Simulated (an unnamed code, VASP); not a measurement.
**One calculation of BiO5, two programs**

File INCAR:

```
  ALGO = Normal
  EDIFF = 1E-6
  EDIFFG = -0.04
  ENCUT = 600
  GGA = PE
  IBRION = 2
  ISIF = 3
  ISMEAR = 0
  LASPH = T
  LCHARG = F
  LREAL = F
  LWAVE = F
  NELM = 60
  NSW = 90
  PREC = Accurate
  SIGMA = 0.1
```

The input KPOINTS:

```
k-points
0
Gamma
  4 4 4
```

POSCAR

```
BiO5
1.0
    0.0000000000      3.3971137700      3.3971137700
    3.3971137700      0.0000000000      3.3971137700
    3.3971137700      3.3971137700      0.0000000000
Bi O
1 5
Direct
    0.5000000000      0.5000000000      0.5000000000
    0.3719714300      0.8760095200      0.8760095200
    0.8760095200      0.8760095200      0.8760095200
    0.2500000000      0.2500000000      0.2500000000
    0.8760095200      0.8760095200      0.3719714300
    0.8760095200      0.3719714300      0.8760095200
```

Input for the unnamed code:

```yaml
crystal:
  lattice:
    - [0.0, 3.39711377, 3.39711377]
    - [3.39711377, 0.0, 3.39711377]
    - [3.39711377, 3.39711377, 0.0]
  atoms:
    - { symbol: Bi, position: [0.5, 0.5, 0.5] }
    - { symbol: O, position: [0.37197143, 0.87600952, 0.87600952] }
    - { symbol: O, position: [0.87600952, 0.87600952, 0.87600952] }
    - { symbol: O, position: [0.25, 0.25, 0.25] }
    - { symbol: O, position: [0.87600952, 0.87600952, 0.37197143] }
    - { symbol: O, position: [0.87600952, 0.37197143, 0.87600952] }
basis:
  ecutwfc: 420
kpoints:
  mp_grid: { grid: [4, 4, 4] }
hamiltonian:
  xc: pbe
scf:
  occupations: { method: gaussian, width: 0.1 }
  lower_state_search: "off"
output:
  forces: true
  stress: true
  eigenvalues: true
relax:
  adjacent_minimum: "off"
  f_tol: 0.04
  max_steps: 70
  cell: { stress_tol: 0.4 }
```

Change from the starting cell: species swapped into the HfNi5 type (F-43m, No. 216).

Alike in both runs: task relaxation of cell and atoms; functional PBE; k mesh 4 × 4 × 4; occupations gaussian, width 0.1 eV; no spin polarisation.

|  | VASP | unnamed code |
| --- | --- | --- |
| version | VASP 6.6.1 | unnamed code |
| potentials or method | VASP PAW PBE potentials, release 64 (Bi_d, O) | scalar-relativistic, plane waves, PAW |
| plane-wave cutoff (eV) | 600 | 420 |
| valence electrons in the cell | 45 | 45 |

|  | VASP | unnamed code | unnamed code less VASP |
| --- | --- | --- | --- |
| gap on the k mesh at the Fermi level, each at its own relaxed structure (eV) | none | none | - |
| relaxed volume (Å³/atom) | 10.50 | 10.53 | +0.034 |
| relaxed cell length with the largest relative difference (Å) | 4.466 | 4.471 | +0.0049 |
| energy change over the relaxation (meV/atom) | -179 | -174 | +5.3 |

A gap of «none» marks a metal or a gap that the smearing closes.

Caveats: the k mesh is coarse (spacing up to 0.40 Å⁻¹), so the values aren't converged; the volume moved by over 15 % (VASP); spin-orbit coupling is left out, which moves the levels of the heavy elements; an odd number of electrons without spin polarisation forces a metal; a magnetic or distorted state may lie lower.

Run times:

|  | unnamed code | VASP |
| --- | --- | --- |
| wall time | 19 s | not given |
| run on | 1 thread | 1 core |
| processor | Arm Neoverse V2 | Intel Xeon 6975P-C (Granite Rapids) |
| launch command | `dft run input.yaml --threads 1 --pin off --max-ram 2560MiB --backend cpu --events-out ev --progress --plain --runs-dir out` | `mpirun -np 1 vasp_std > vasp.out` |

Each run was timed once on a shared host, so it is rough. The unnamed code's time covers its whole relaxation, of 9 steps. The unnamed code was a development build. These times show the scale of the cost.
